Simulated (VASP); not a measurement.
An input for the unnamed code (written as the equivalent of a VASP run, and not itself run):

Unnamed-code input:
```yaml
crystal:
  lattice:
    - [3.6462410, 0.0000000, 0.0000000]
    - [-1.8231200, 3.1577360, 0.0000000]
    - [0.0000000, 0.0000000, 12.3010530]
  atoms:
    - { symbol: Ni, position: [0.3491620, 0.7008780, 0.1269780], spin: 2 }
    - { symbol: Ni, position: [0.6517270, 0.3187180, 0.6249160], spin: 2 }
    - { symbol: Ni, position: [0.6445740, 0.3191400, 0.8755450], spin: 2 }
    - { symbol: Ni, position: [0.3438020, 0.6726680, 0.3753290], spin: 2 }
    - { symbol: Sb, position: [-0.0007920, 0.0010230, 0.0036330] }
    - { symbol: Sb, position: [0.0157840, 0.0071190, 0.4944540] }
    - { symbol: Sb, position: [0.3135490, 0.6540150, 0.7475440] }
    - { symbol: Sb, position: [0.6821950, 0.3264380, 0.2516010] }
kpoints:
  mp_grid: { grid: [4, 4, 1], shift: [0.5, 0.5, 0.5] }
hamiltonian:
  xc: pbe
  pseudopotentials: { kind: paw }
magnetization: { spin_polarized: true }
scf:
  occupations: { method: fermi_dirac, width: 0.05 }
  max_iter: 100
relax:
  max_steps: 50
  f_tol: 0.03
output: { forces: true, stress: true, eigenvalues: true }
```

Translate this input to VASP (INCAR, KPOINTS, POSCAR, choice of POTCAR).

This is not unique; one that fits is 
**POSCAR**
```
NiSb
1.0
  3.6462410000   0.0000000000   0.0000000000
 -1.8231200000   3.1577360000   0.0000000000
  0.0000000000   0.0000000000  12.3010530000
Ni Sb
4 4
Direct
  0.3491620000   0.7008780000   0.1269780000
  0.6517270000   0.3187180000   0.6249160000
  0.6445740000   0.3191400000   0.8755450000
  0.3438020000   0.6726680000   0.3753290000
 -0.0007920000   0.0010230000   0.0036330000
  0.0157840000   0.0071190000   0.4944540000
  0.3135490000   0.6540150000   0.7475440000
  0.6821950000   0.3264380000   0.2516010000
```

INCAR:
```
SYSTEM = NiSb
PREC = Accurate; ENCUT = 300; LREAL = F
LASPH = T
EDIFF = 1E-03; NELM = 100; ALGO = Normal
LMAXMIX = 4
ISMEAR = -1; SIGMA = 0.05
GGA = PE
MAGMOM = 2.0 2.0 2.0 2.0 0.0 0.0 0.0 0.0
ISPIN = 2
IBRION = 2; NSW = 50; ISIF = 2
EDIFFG = -0.03
LWAVE = F; LCHARG = F; LORBIT = 11
```

### KPOINTS
```
Automatic mesh
0
Gamma
4 4 1
0.5 0.5 0.5
```

POTCAR, in this order: Ni Sb (PBE.64 set). Program: vasp_std.

The two are equivalent in intent, not identical: each code has its own PAW files, so the cut-off isn't converted (ENCUT is set for VASP's; basis.ecutwfc is left out, and the unnamed code then takes the one that its files recommend); the unnamed code stops its SCF on the density residual and VASP on the energy change (EDIFF).

The structure was generated: NiSb was put into an ordered model structure, which need not be its known phase. In the starting cell atoms are displaced from their ideal sites. This run relaxes the ions in a fixed cell. The k-mesh is coarse (spacing up to 0.51 per Å, 2π included), so the numbers may not be converged in it. The run is one of a series of settings (EDIFF = 1E-03, EDIFFG = -0.03, IBRION = 2, NSW = 50 against the base run), some of them coarse on purpose.
